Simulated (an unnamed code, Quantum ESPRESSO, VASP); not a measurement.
# One structure in several programs: ZrCl₃ (P1, 8 atoms in the cell)

Self-consistent single point, at a second geometry (atoms moved at random). First geometry:

```
CELL_PARAMETERS angstrom
      6.53576     0.00000     0.00000
     -3.26788     5.66013     0.00000
      0.00000     0.00000     6.04864
ATOMIC_POSITIONS crystal
  Zr 0.00000 0.00000 0.50000
  Zr 0.00000 0.00000 0.00000
  Cl 0.68589 0.00000 0.75000
  Cl 0.31411 0.00000 0.25000
  Cl 0.68589 0.68589 0.25000
  Cl 0.31411 0.31411 0.75000
  Cl 0.00000 0.68589 0.75000
  Cl 0.00000 0.31411 0.25000
```

Second geometry:
```yaml
crystal:
  lattice:
    - [6.53576, 0.00000, 0.00000]
    - [-3.26788, 5.66013, 0.00000]
    - [0.00000, 0.00000, 6.04864]
  atoms:
    - { symbol: Zr, position: [0.00560, 0.00171, 0.50003] }
    - { symbol: Zr, position: [0.01101, 0.00045, 0.00802] }
    - { symbol: Cl, position: [0.69413, 0.01199, 0.75629] }
    - { symbol: Cl, position: [0.31065, 0.00245, 0.25070] }
    - { symbol: Cl, position: [0.68272, 0.68176, 0.24491] }
    - { symbol: Cl, position: [0.31097, 0.31826, 0.75034] }
    - { symbol: Cl, position: [0.99372, 0.68219, 0.74306] }
    - { symbol: Cl, position: [0.99120, 0.30119, 0.24665] }
```

Shared settings, as the unnamed code writes them: kpoints.mp_grid.grid = 5 5 5; scf.occupations.method = gaussian; scf.occupations.width = 0.1 eV. Potentials and cutoffs stand in the table.

```csv
code,model,ΔF from the first geometry (meV/atom),pressure (GPa),largest force (eV/Å),gap on the mesh (eV),cutoff
Quantum ESPRESSO,"LDA (PW92), PseudoDojo standard norm-conserving (LDA) pseudopotentials",7.3,-2.43,1.045,0.438,70 Ry
unnamed code,"LDA (PW92), PAW files made with PBE",7.2,-2.46,1.041,0.448,default
VASP,"LDA (PZ), VASP's LDA PAW potentials (set 64)",7.5,-2.78,1.048,–,300 eV
```

Size of the force on each atom (eV/Å): Sizes of forces hide their directions.

| code | Zr1 | Zr2 | Cl3 | Cl4 | Cl5 | Cl6 | Cl7 | Cl8 |
|---|---|---|---|---|---|---|---|---|
| Quantum ESPRESSO | 0.639 | 1.045 | 0.712 | 0.492 | 0.757 | 0.345 | 0.445 | 0.127 |
| unnamed code | 0.638 | 1.041 | 0.717 | 0.483 | 0.762 | 0.350 | 0.450 | 0.129 |
| VASP | 0.643 | 1.048 | 0.685 | 0.521 | 0.728 | 0.313 | 0.415 | 0.119 |

A dash marks a value that a program does not give, or that is left out as unsure.

No gap is tabulated for VASP: it is not read from that output, or partly filled or unconverged empty levels leave it unsure.

Gaps are read on the mesh, in runs without spin polarisation. They aren't the crystal's true gap: the Γ-centred 5 × 5 × 5 mesh misses the plane kz = 1/2, where the first geometry's bands (P6₃/mcm, an odd number of filled bands) must touch, which makes it a metal in such a run. The small displacements split these bands there, and the gap can be much smaller than the tabulated one.

The spread over the programs that give each value: ΔF from the first geometry within 0.3 meV/atom; pressure within 0.35 GPa; largest force within 0.007 eV/Å; gap on the mesh within 0.010 eV.

The unnamed code's pressure is given at a fixed set of plane waves, as the other plane-wave codes print theirs. The same LDA comes in different parametrisations, which differ slightly.

VASP's run is marked for a possible Pulay error in its stress at this cutoff; no cutoff test was made.

The starting cell comes from a database of computed structures (which also holds hypothetical and non-ambient phases and stackings), without a prior relaxation at this level. For this run, on top of that: atoms moved at random.

Left out of this page: CP2K and SIESTA (not drawn, or without a comparable value).

Keys are those of the unnamed code.
